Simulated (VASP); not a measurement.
Method: PBEsol GGA, VASP's PBE PAW potentials (set 64) (plane waves; VASP).

The input files of a VASP run:

### KPOINTS
```
Automatic mesh
0
Gamma
6 6 6
0 0 0
```

### INCAR
```
! general
SYSTEM   =  K2S
PREC     =  Accurate
ENCUT    =  500
LREAL    =  .FALSE.
LASPH    =  .TRUE.

! electronic loop
EDIFF    =  1E-6
NELM     =  100
ALGO     =  Normal

! smearing
ISMEAR   =  0
SIGMA    =  0.05

! functional
GGA      =  PS

! ions
IBRION   =  2
NSW      =  40
ISIF     =  3
EDIFFG   =  -0.02
PSTRESS  =  100

! output
LWAVE    =  .FALSE.
LCHARG   =  .FALSE.
```

File POSCAR:
```
K2S
1
    0.0000000000     3.4701587657     3.4701587657
    3.4701587657     0.0000000000     3.4701587657
    3.4701587657     3.4701587657     0.0000000000
K S
2 1
Direct
  0.2500000000   0.2500000000   0.2500000000
  0.7500000000   0.7500000000   0.7500000000
  0.0000000000   0.0000000000   0.0000000000
```

POTCAR, in this order: K_sv S (PBE.64 set). Program: vasp_std.

Output

File OSZICAR:
```
       N       E                     dE             d eps       ncg     rms          rms(c)
DAV:   1     0.152833175183E+03    0.15283E+03   -0.11152E+04   512   0.129E+03
DAV:   2     0.999206401605E+00   -0.15183E+03   -0.15073E+03   536   0.349E+02
DAV:   3    -0.107399217597E+02   -0.11739E+02   -0.11722E+02   992   0.763E+01
DAV:   4    -0.109854173734E+02   -0.24550E+00   -0.24545E+00   720   0.102E+01
DAV:   5    -0.109948794609E+02   -0.94621E-02   -0.94619E-02   856   0.128E+00    0.675E+00
DAV:   6    -0.973162433014E+01    0.12633E+01   -0.36764E+00   544   0.933E+00    0.615E+00
DAV:   7    -0.964929445517E+01    0.82330E-01   -0.10860E+00   640   0.435E+00    0.447E+00
DAV:   8    -0.966933498871E+01   -0.20041E-01   -0.31004E-01   544   0.292E+00    0.105E+00
DAV:   9    -0.965290131777E+01    0.16434E-01   -0.10604E-01   608   0.134E+00    0.319E-01
DAV:  10    -0.965570824671E+01   -0.28069E-02   -0.72057E-03   552   0.447E-01    0.122E-01
DAV:  11    -0.965591685011E+01   -0.20860E-03   -0.61442E-04   776   0.109E-01    0.104E-01
DAV:  12    -0.965606543849E+01   -0.14859E-03   -0.34480E-04   544   0.934E-02    0.484E-02
DAV:  13    -0.965606494743E+01    0.49107E-06   -0.80168E-06   824   0.178E-02
   1 F= -.44397062E+01 E0= -.44397062E+01  d E =-.443971E+01
       N       E                     dE             d eps       ncg     rms          rms(c)
DAV:   1    -0.115956509179E+02   -0.19396E+01   -0.63790E+01   696   0.809E+01    0.125E+01
DAV:   2    -0.962754185937E+01    0.19681E+01   -0.51664E+00   632   0.229E+01    0.425E+00
DAV:   3    -0.910871019733E+01    0.51883E+00   -0.16945E+00   856   0.112E+01    0.291E+00
DAV:   4    -0.912562453150E+01   -0.16914E-01   -0.15145E-01   872   0.188E+00    0.170E+00
DAV:   5    -0.914171831913E+01   -0.16094E-01   -0.31179E-02   864   0.624E-01    0.562E-01
DAV:   6    -0.914504485932E+01   -0.33265E-02   -0.40397E-03   960   0.240E-01    0.212E-01
DAV:   7    -0.914540592083E+01   -0.36106E-03   -0.10998E-03  1000   0.216E-01    0.893E-02
DAV:   8    -0.914539756968E+01    0.83511E-05   -0.10086E-04   936   0.516E-02    0.172E-02
DAV:   9    -0.914539692622E+01    0.64347E-06   -0.16119E-05   904   0.213E-02    0.500E-03
DAV:  10    -0.914539649965E+01    0.42657E-06   -0.22906E-06   512   0.795E-03
   2 F= -.45679506E+01 E0= -.45679506E+01  d E =-.128244E+00
       N       E                     dE             d eps       ncg     rms          rms(c)
DAV:   1    -0.938249897952E+01   -0.23710E+00   -0.26738E+00   616   0.169E+01    0.243E+00
DAV:   2    -0.930920461036E+01    0.73294E-01   -0.25417E-01   760   0.478E+00    0.103E+00
DAV:   3    -0.928343974359E+01    0.25765E-01   -0.69718E-02   912   0.226E+00    0.917E-01
DAV:   4    -0.928430078397E+01   -0.86104E-03   -0.51981E-03   792   0.378E-01    0.368E-01
DAV:   5    -0.928448907585E+01   -0.18829E-03   -0.64595E-03   960   0.473E-01    0.972E-02
DAV:   6    -0.928446055228E+01    0.28524E-04   -0.10601E-04   640   0.756E-02    0.767E-02
DAV:   7    -0.928443836917E+01    0.22183E-04   -0.49397E-05   896   0.582E-02    0.166E-02
DAV:   8    -0.928443705534E+01    0.13138E-05   -0.60004E-06   592   0.146E-02    0.721E-03
DAV:   9    -0.928443694500E+01    0.11034E-06   -0.34355E-07   344   0.475E-03
   3 F= -.45787249E+01 E0= -.45787249E+01  d E =-.139019E+00
```

File OUTCAR:
```
------------------------ aborting loop because EDIFF is reached ----------------------------------------
  FORCE on cell =-STRESS in cart. coord.  units (eV):
  Direction    XX          YY          ZZ          XY          YZ          ZX
  --------------------------------------------------------------------------------------
  Total        4.7128929      4.7128929      4.7128929      0.0000000     -0.0000000      0.0000000
  in kB      100.1525979    100.1525979    100.1525979      0.0000000     -0.0000000      0.0000000
  external PRESSURE =       0.1525979 kB  Pullay stress =     100.0000000 kB
  volume of cell :       75.39
      direct lattice vectors                 reciprocal lattice vectors
     0.000000000  3.353013581  3.353013581    -0.149119587  0.149119587  0.149119587
     3.353013581  0.000000000  3.353013581     0.149119587 -0.149119587  0.149119587
     3.353013581  3.353013581  0.000000000     0.149119587  0.149119587 -0.149119587
  FREE ENERGIE OF THE ION-ELECTRON SYSTEM (eV)
  ---------------------------------------------------
  free  energy   TOTEN  =        -9.2844369450 eV

  energy  without entropy=       -9.2844369450  energy(sigma->0) =       -9.28443695
  enthalpy is  TOTEN    =        -4.5787248712 eV   P V=        4.7057120738

 reached required accuracy - stopping structural energy minimisation
```
(Selected blocks of OUTCAR.)

**CONTCAR**
```
K2S
   1.00000000000000
     0.0000000000000000    3.3530135808308530    3.3530135808308530
     3.3530135808308530    0.0000000000000000    3.3530135808308530
     3.3530135808308530    3.3530135808308530    0.0000000000000000
  K               S
     2     1
Direct
     0.2500000000000000    0.2500000000000000    0.2500000000000000
     0.7500000000000000    0.7500000000000000    0.7500000000000000
     0.0000000000000000    0.0000000000000000    0.0000000000000000
```

Energy and stress use the plane-wave basis of the starting cell.

The compound is K2S in the antifluorite structure. This run relaxes it under an external pressure of 10 GPa. Symmetry was kept, so distortions that lower it aren't found.
